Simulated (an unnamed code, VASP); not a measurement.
**Two plane-wave programs on InS**

The input INCAR:

```
ALGO = Fast
DIPOL = 0.5 0.5 0.655
EDIFF = 1E-6
ENCUT = 520
GGA = PS
IDIPOL = 3
ISIF = 2
ISMEAR = 0
IVDW = 13
LASPH = T
LCHARG = F
LDIPOL = T
LREAL = F
LWAVE = F
NBANDS = 27
NELM = 100
PREC = Accurate
SIGMA = 0.04
```

Contents of KPOINTS:

```
k-points
0
Gamma
  12 12 1
```

POSCAR

```
InS
1.0
    3.8924619657      0.0000000000      0.0000000000
   -1.9462309829      3.3709709455      0.0000000000
    0.0000000000      0.0000000000     28.7600000000
S In
2 2
Direct
    0.6666666667      0.3333333333      0.5669831640
    0.6666666667      0.3333333333      0.7434713859
    0.3333333333      0.6666666667      0.6070780609
    0.3333333333      0.6666666667      0.7033670542
```

Input for the unnamed code:

```yaml
crystal:
  lattice:
    - [3.8924619657, 0.0, 0.0]
    - [-1.9462309829, 3.3709709455, 0.0]
    - [0.0, 0.0, 28.76]
  atoms:
    - { symbol: S, position: [0.6666666667, 0.3333333333, 0.566983164] }
    - { symbol: In, position: [0.3333333333, 0.6666666667, 0.6070780609] }
    - { symbol: In, position: [0.3333333333, 0.6666666667, 0.7033670542] }
    - { symbol: S, position: [0.6666666667, 0.3333333333, 0.7434713859] }
basis:
  ecutwfc: 420
kpoints:
  mp_grid: { grid: [12, 12, 1] }
hamiltonian:
  xc: pbesol
  dispersion: d4
scf:
  occupations: { method: gaussian, width: 0.04 }
  n_extra_bands: 7
  max_iter: 160
output:
  forces: true
  eigenvalues: true
  write_density: true
  write_potential: true
  elf: true
  volumetric_format: npy
efield:
  axis: 3
  dipole_correction: true
```

Alike in both runs: task single point; functional PBEsol; dispersion D4; k mesh 12 × 12 × 1; occupations gaussian, width 0.04 eV; no spin polarisation.

|  | VASP | unnamed code |
| --- | --- | --- |
| version | VASP 6.6.1 | unnamed code |
| potentials or method | VASP PAW PBE potentials, release 64 (S, In_d) | scalar-relativistic, plane waves, PAW |
| plane-wave cutoff (eV) | 520 | 420 |
| valence electrons in the cell | 38 | 38 |

```tsv
	VASP	unnamed code	unnamed code less VASP
gap on the k mesh at the Fermi level (eV)	1.67	1.66	-0.010
least direct gap on the mesh (eV)	1.76	1.75	-0.008
rms of the force components (eV/Å)	0.007	0.002	-0.0049
```

The unnamed code warned: «xc_potential_rough_in_thin_density».

Caveats: the PAW data sets were made with another functional, which shifts forces and pressure a little (VASP); spin-orbit coupling is left out, which moves the levels of the heavy elements. PBEsol gaps usually lie below the measured ones, often by a third to a half.

Run times:

|  | unnamed code | VASP |
| --- | --- | --- |
| wall time | 12 s | not given |
| run on | 2 threads | 1 core |
| processor | Intel Xeon Platinum 8259CL (Skylake/Cascade Lake) | AMD EPYC 9R45 (Zen 5) |
| launch command | `dft run input.yaml --threads 2 --pin off --max-ram 5120MiB --backend cpu --events-out ev --progress --plain --runs-dir out` | `mpirun -np 1 vasp_std > vasp.out` |

Each time is that of a single run on a shared host, so it is rough. A run may also have computed things that aren't shown. The unnamed code was a development build. These times show the scale of the cost.
